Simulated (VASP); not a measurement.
All values below come from PBE GGA, VASP's PBE PAW potentials (set 64) (plane waves; VASP).

VASP input:

KPOINTS:
```
Automatic mesh
0
Gamma
5 5 7
0 0 0
```

POSCAR:
```
ZnF2
1
    4.6290300000     0.0000000000     0.0000000000
    0.0000000000     4.6290300000     0.0000000000
    0.0000000000     0.0000000000     3.0827370000
Zn F
2 4
Direct
  0.0000000000   0.0000000000   0.0000000000
  0.5000000000   0.5000000000   0.5000000000
  0.3030000000   0.3030000000   0.0000000000
  0.8030000000   0.1970000000   0.5000000000
  0.1970000000   0.8030000000   0.5000000000
  0.6970000000   0.6970000000   0.0000000000
```

**INCAR**
```
SYSTEM = ZnF2
LASPH = .TRUE.
LWAVE = .FALSE.
LREAL = .FALSE.   # projection in real space or not
ALGO = Normal
EDIFF = 1E-6   # SCF stop (eV)
ISIF = 2
ISMEAR = -1   # Fermi-Dirac
SIGMA = 0.05   # width (eV)
NELM = 100   # most electronic steps
PREC = Accurate
GGA = PE
LMAXMIX = 4   # l cut-off of mixed one-centre charges
LCHARG = .FALSE.
ENCUT = 400   # plane-wave cut-off (eV)
```

POTCAR, in this order: Zn F (PBE.64 set). Program: vasp_std.

Output of the run:

OUTCAR:
```
 ion  position               nearest neighbor table
   1  0.000  0.000  0.000-   3 1.98   6 1.98   5 2.01   4 2.01   4 2.01   5 2.01
   2  0.500  0.500  0.500-   4 1.98   5 1.98   3 2.01   6 2.01   3 2.01   6 2.01
   3  0.303  0.303  0.000-   1 1.98   2 2.01   2 2.01
   4  0.803  0.197  0.500-   2 1.98   1 2.01   1 2.01
   5  0.197  0.803  0.500-   2 1.98   1 2.01   1 2.01
   6  0.697  0.697  0.000-   1 1.98   2 2.01   2 2.01
  LATTYP: Found a simple tetragonal cell.
 ALAT       =     4.6290300000
 C/A-ratio  =     0.6659574468
 Subroutine PRICEL returns:
 Original cell was already a primitive cell.
 Subroutine GETGRP returns: Found 16 space group operations
The static configuration has the point symmetry D_2h.
 The point group associated with its full space group is D_4h.
The dynamic configuration has the point symmetry D_2h.
 Subroutine INISYM returns: Found 16 space group operations
 Subroutine IBZKPT returns following result:
 Found     24 irreducible k-points:

 Following reciprocal coordinates:
            Coordinates               Weight
  0.000000  0.000000  0.000000      1.000000
  0.200000  0.000000  0.000000      4.000000
  0.400000  0.000000  0.000000      4.000000
...
```

OSZICAR:
```
       N       E                     dE             d eps       ncg     rms          rms(c)
DAV:   1     0.535960092807E+03    0.53596E+03   -0.24231E+04  1520   0.196E+03
DAV:   2     0.299894132699E+02   -0.50597E+03   -0.48715E+03  1649   0.486E+02
DAV:   3    -0.245880903802E+02   -0.54578E+02   -0.54317E+02  1719   0.177E+02
DAV:   4    -0.255560675719E+02   -0.96798E+00   -0.96731E+00  1726   0.259E+01
DAV:   5    -0.255643239381E+02   -0.82564E-02   -0.82558E-02  1691   0.227E+00    0.160E+01
DAV:   6    -0.229662736444E+02    0.25981E+01   -0.72180E+00  2398   0.430E+01    0.101E+01
DAV:   7    -0.230504619641E+02   -0.84188E-01   -0.20247E+00  1530   0.102E+01    0.585E+00
DAV:   8    -0.230704626003E+02   -0.20001E-01   -0.63258E-01  2312   0.192E+01    0.174E+00
DAV:   9    -0.230254650940E+02    0.44998E-01   -0.11936E-01  2402   0.109E+01    0.597E-01
DAV:  10    -0.230224121717E+02    0.30529E-02   -0.85825E-02  2425   0.656E+00    0.234E-01
DAV:  11    -0.230228081574E+02   -0.39599E-03   -0.16013E-02  2018   0.172E+00    0.768E-02
DAV:  12    -0.230230606414E+02   -0.25248E-03   -0.22409E-03  1622   0.530E-01    0.641E-02
DAV:  13    -0.230229700780E+02    0.90563E-04   -0.49988E-04  1726   0.555E-01    0.113E-02
DAV:  14    -0.230229692627E+02    0.81533E-06   -0.47677E-05  2501   0.234E-01    0.936E-03
DAV:  15    -0.230229693806E+02   -0.11791E-06   -0.20963E-05  2057   0.112E-01    0.602E-03
DAV:  16    -0.230229692419E+02    0.13865E-06   -0.39606E-06  1417   0.154E-02
   1 F= -.23022969E+02 E0= -.23022969E+02  d E =-.562458E-10
```

### OUTCAR
```
------------------------ aborting loop because EDIFF is reached ----------------------------------------
  FORCE on cell =-STRESS in cart. coord.  units (eV):
  Direction    XX          YY          ZZ          XY          YZ          ZX
  --------------------------------------------------------------------------------------
  Total        0.8448040      0.8448040      1.8403716     -0.0000000      0.0000000      0.0000000
  in kB       20.4903829     20.4903829     44.6374762     -0.0000000      0.0000000      0.0000000
  external PRESSURE =      28.5394140 kB  Pullay stress =       0.0000000 kB
  volume of cell :       66.06
      direct lattice vectors                 reciprocal lattice vectors
     4.629030000  0.000000000  0.000000000     0.216027980  0.000000000  0.000000000
     0.000000000  4.629030000  0.000000000     0.000000000  0.216027980  0.000000000
     0.000000000  0.000000000  3.082737000     0.000000000  0.000000000  0.324387063
 POSITION                                       TOTAL-FORCE (eV/Angst)
 -----------------------------------------------------------------------------------
      0.00000      0.00000      0.00000        -0.000000      0.000000     -0.000000
      2.31452      2.31452      1.54137        -0.000000      0.000000     -0.000000
      1.40260      1.40260      0.00000        -0.086154     -0.086154     -0.000000
      3.71711      0.91192      1.54137        -0.086154      0.086154     -0.000000
      0.91192      3.71711      1.54137         0.086154     -0.086154     -0.000000
      3.22643      3.22643      0.00000         0.086154      0.086154      0.000000
 -----------------------------------------------------------------------------------
    total drift:                               -0.000000      0.000000     -0.000000
  FREE ENERGIE OF THE ION-ELECTRON SYSTEM (eV)
  ---------------------------------------------------
  free  energy   TOTEN  =       -23.0229692419 eV

  energy  without entropy=      -23.0229692419  energy(sigma->0) =      -23.02296924
```
(Selected blocks of OUTCAR.)

At this cut-off the stress carries a Pulay error, which pulls relaxed volumes low.

The structure is a typed ZnF2 crystal (P4_2/mnm). The cell was not relaxed at this level, and its volume differs by -5.9 % from the start's.
